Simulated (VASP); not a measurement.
Computed with RPA correlation on PBE orbitals, VASP's PBE PAW potentials (set 64) (plane waves; VASP 6.6.1).

VASP input:

**POSCAR**
```
GaP
2.7250
  0.0000000000   1.0000000000   1.0000000000
  1.0000000000   0.0000000000   1.0000000000
  1.0000000000   1.0000000000   0.0000000000
Ga P
1 1
Cart
  0.0000000000   0.0000000000   0.0000000000
  0.5000000000   0.5000000000   0.5000000000
```

INCAR:
```
# general
SYSTEM   =  GaP
PREC     =  Normal
ENCUT    =  500
LREAL    =  .FALSE.
LASPH    =  .TRUE.
NBANDS   =  1036

# electronic loop
ALGO     =  ACFDT

# smearing
ISMEAR   =  0
SIGMA    =  0.01

# functional
GGA      =  PE

# output
LWAVE    =  .FALSE.
LCHARG   =  .FALSE.

# other
NOMEGA   =  12
ENCUTGW  =  300
```

KPOINTS:
```
Automatic mesh
0
Gamma
4 4 4
0 0 0
```

POTCAR, in this order: Ga_d_GW P_GW (PBE.64 set). Program: vasp_std. Read from the step before: WAVECAR, WAVEDER.

Question: What will the output report for the number of irreducible k-points (NKPTS), number of space-group operations, FFT grid (NGX, NGY, NGZ)?

Answer: 
| Item | Result |
|---|---|
| number of irreducible k-points (NKPTS) | 8 |
| number of space-group operations | 24 |
| FFT grid (NGX, NGY, NGZ) | 24 × 24 × 24 |

The compound is GaP in the zinc blende structure. The cell was not relaxed at this level. The k-mesh is coarse (spacing up to 0.50 per Å, 2π included), so an RPA energy from this run may not be converged in it.
